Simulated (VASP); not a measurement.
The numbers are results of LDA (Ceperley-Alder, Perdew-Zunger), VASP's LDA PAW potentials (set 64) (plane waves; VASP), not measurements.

A VASP calculation is set up with these files.

**POSCAR**
```
RuAl
1.0
  2.8194221365   0.0000000000   0.0000000000
  0.0000000000   2.8194221365   0.0000000000
  0.0000000000   0.0000000000   2.8194221365
Al Ru
1 1
direct
  0.5000000000   0.5000000000   0.5000000000
  0.0000000000   0.0000000000   0.0000000000
```

### INCAR
```
# general
SYSTEM  = RuAl
PREC    = Accurate
ENCUT   = 500
LREAL   = .FALSE.
LASPH   = .TRUE.

# electronic loop
EDIFF   = 1E-6
NELM    = 100
ALGO    = Normal
LMAXMIX = 4

# smearing
ISMEAR  = 1
SIGMA   = 0.1

# ions
IBRION  = 2
NSW     = 40
ISIF    = 3
EDIFFG  = -0.02
PSTRESS = 450

# output
LWAVE   = .FALSE.
LCHARG  = .FALSE.
```

File KPOINTS:
```
Regular mesh
0
Gamma
13 13 13
0 0 0
```

POTCAR, in this order: Al Ru_pv (LDA.64 set). Program: vasp_std.

Q: Estimate the energy per atom (σ→0, without the PV term), band gap (on the k-mesh).

A: 
```yaml
energy per atom (σ→0): -7.882 eV/atom
band gap (on the k-mesh): none (metal, semimetal or under 0.01 eV)
```

### OSZICAR
```
...
DAV:   5    -0.164660523895E+02   -0.57305E-03   -0.57303E-03  2560   0.643E-01    0.182E+01
DAV:   6    -0.158317679749E+02    0.63428E+00   -0.29026E+00  2120   0.206E+01    0.380E+00
DAV:   7    -0.157822751069E+02    0.49493E-01   -0.13042E-01  2128   0.462E+00    0.322E+00
DAV:   8    -0.157627947566E+02    0.19480E-01   -0.13288E-02  2196   0.944E-01    0.275E-01
DAV:   9    -0.157627483806E+02    0.46376E-04   -0.56341E-04  2372   0.256E-01    0.126E-01
DAV:  10    -0.157627225585E+02    0.25822E-04   -0.76971E-05  2268   0.103E-01    0.827E-03
DAV:  11    -0.157627225315E+02    0.26987E-07   -0.22955E-06  2232   0.139E-02
   1 F= -.94679180E+01 E0= -.94682337E+01  d E =-.946792E+01
```

The compound is RuAl in the CsCl type structure. It was relaxed first under an external pressure of 45 GPa. With PSTRESS set, F and E0 in the last line of OSZICAR include the PV term, while the energies of the electronic steps don't. The electron count is odd and the run is not spin-polarised, which forces a metal.
